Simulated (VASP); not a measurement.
GaBiH2, 4 atoms in the cell. The cell holds a slab with vacuum, 4 atoms: a = 4.477 Å, b = 4.477 Å, c = 32.000 Å, α = 90.00°, β = 90.00°, γ = 120.00°. The cell was built by a generator and needn't be a form met in nature.

| Item | Value |
| --- | --- |
| Program | VASP 6.6.1 |
| Task | single point |
| Functional | PBE |
| Dispersion | D3(BJ) |
| Potentials or basis | VASP PAW PBE potentials, release 64 (Ga_d, Bi_d, H) |
| Cutoff | 520 eV |
| k mesh | 9 × 9 × 1 |
| Occupations | gaussian, width 0.02 eV |
| Spin | no spin polarisation |
| Dipole correction | yes |
| Further INCAR settings | ALGO = Fast; EDIFF = 1e-07; NBANDS = 23 |

Potentials or basis: VASP PAW PBE potentials, release 64 (Ga_d, Bi_d, H).

Launch:

```bash
$ cat potpaw_PBE.64/Ga_d/POTCAR potpaw_PBE.64/Bi_d/POTCAR potpaw_PBE.64/H/POTCAR > POTCAR
$ mpirun -np 1 vasp_std > vasp.out
```

Hardware: 1 thread of Intel(R) Xeon(R) Platinum 8488C (Sapphire Rapids) (shared host).

How long does it take, and how much memory?

Run time: 6.7 min on 1 thread of Intel(R) Xeon(R) Platinum 8488C (Sapphire Rapids) (shared host), peak memory 0.77 GiB. Counts: scf iterations 25, k points 12.
